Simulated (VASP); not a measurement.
Output of a VASP run:

### OSZICAR
```
       N       E                     dE             d eps       ncg     rms          rms(c)
DAV:   1     0.150384757063E+03    0.15038E+03   -0.10135E+04  4290   0.158E+03
DAV:   2    -0.170456203755E+02   -0.16743E+03   -0.16280E+03  4635   0.429E+02
DAV:   3    -0.245043342033E+02   -0.74587E+01   -0.73929E+01  4627   0.937E+01
DAV:   4    -0.246156138480E+02   -0.11128E+00   -0.11065E+00  4985   0.105E+01
DAV:   5    -0.246168853703E+02   -0.12715E-02   -0.12608E-02  4741   0.104E+00    0.315E+01
DAV:   6    -0.203703762503E+02    0.42465E+01   -0.32127E+01  5460   0.736E+01    0.964E+00
DAV:   7    -0.194304682946E+02    0.93991E+00   -0.79499E+00  5002   0.364E+01    0.102E+01
DAV:   8    -0.193188770560E+02    0.11159E+00   -0.83617E-01  4595   0.140E+01    0.144E+00
DAV:   9    -0.192901817612E+02    0.28695E-01   -0.76655E-02  4918   0.422E+00    0.318E-01
DAV:  10    -0.192896652114E+02    0.51655E-03   -0.57018E-03  4523   0.944E-01    0.304E-01
DAV:  11    -0.192894739080E+02    0.19130E-03   -0.11877E-03  4360   0.465E-01    0.104E-01
DAV:  12    -0.192894851598E+02   -0.11252E-04   -0.34067E-04  4355   0.241E-01    0.915E-02
DAV:  13    -0.192894643982E+02    0.20762E-04   -0.86116E-05  4330   0.125E-01    0.411E-03
DAV:  14    -0.192894647736E+02   -0.37533E-06   -0.85862E-07  4803   0.114E-02    0.153E-03
DAV:  15    -0.192894649121E+02   -0.13855E-06   -0.37962E-07  4274   0.784E-03    0.299E-03
DAV:  16    -0.192894648055E+02    0.10664E-06   -0.11333E-07  2145   0.383E-03    0.144E-04
DAV:  17    -0.192894648113E+02   -0.57908E-08   -0.53613E-09  2145   0.934E-04
   1 F= -.20052382E+02 E0= -.20052382E+02  d E =0.000000E+00
```

**OUTCAR**
```
------------------------ aborting loop because EDIFF is reached ----------------------------------------
  Edisp (eV):   -0.76292
  FORCE on cell =-STRESS in cart. coord.  units (eV):
  Direction    XX          YY          ZZ          XY          YZ          ZX
  --------------------------------------------------------------------------------------
  Total      -0.01522    -0.01522    -0.01522    -0.00000    -0.00000     0.00000
  in kB      -1.43127    -1.43127    -1.43127    -0.00000    -0.00000     0.00000
  external pressure =       -1.43 kB  Pullay stress =        0.00 kB
  volume of cell :       17.04
      direct lattice vectors                 reciprocal lattice vectors
     0.000000000  2.042428907  2.042428907    -0.244806563  0.244806563  0.244806563
     2.042428907  0.000000000  2.042428907     0.244806563 -0.244806563  0.244806563
     2.042428907  2.042428907  0.000000000     0.244806563  0.244806563 -0.244806563
  FREE ENERGIE OF THE ION-ELECTRON SYSTEM (eV)
  ---------------------------------------------------
  free  energy   TOTEN  =       -20.0523815325 eV

  energy  without entropy=      -20.0523815325  energy(sigma->0) =      -20.05238153

 total charge

# of ion       s       p       d       tot
------------------------------------------
    1        2.246   6.295   3.186  11.726
    2        1.248   2.532   0.000   3.780
--------------------------------------------------
tot          3.494   8.827   3.186  15.506
```
(Selected blocks of OUTCAR.)

POSCAR:
```
VN
1
    0.0000000000     2.0424289067     2.0424289067
    2.0424289067     0.0000000000     2.0424289067
    2.0424289067     2.0424289067     0.0000000000
V N
1 1
Direct
  0.0000000000   0.0000000000   0.0000000000
  0.5000000000   0.5000000000   0.5000000000
```

Task: Write an INCAR and KPOINTS that could have produced this output.

Result: Several could match; the one computed here: the input of the run itself, PBE GGA with D4 dispersion, plane waves, VASP's PBE PAW potentials (set 64).

INCAR:
```
# general
SYSTEM   =  VN
PREC     =  Accurate
ENCUT    =  520   # plane-wave cut-off (eV)
LREAL    =  .FALSE.
LASPH    =  .TRUE.   # aspherical one-centre terms

# electronic loop
EDIFF    =  1E-7
NELM     =  100
ALGO     =  Normal   # blocked Davidson
LMAXMIX  =  4   # l cut-off of mixed one-centre charges

# smearing
ISMEAR   =  -5

# functional
GGA      =  PE   # PBE
IVDW     =  13   # D4

# ions
ISIF     =  2   # forces and stress, cell fixed

# output
LWAVE    =  .FALSE.
LCHARG   =  .TRUE.
LORBIT   =  11   # lm-projected
NEDOS    =  601
```

File KPOINTS:
```
Automatic mesh
0
Gamma
17 17 17
0 0 0
```

POTCAR, in this order: V_sv N (PBE.64 set). Program: vasp_std.

For a metal the tetrahedron method with Blöchl corrections gives inexact stress and forces.

The compound is VN in the rock salt structure, which distorts at low temperature. It was relaxed first. The run is not spin-polarised, so no magnetic state was tried. VASP warned that the highest band is occupied, so more bands are needed.
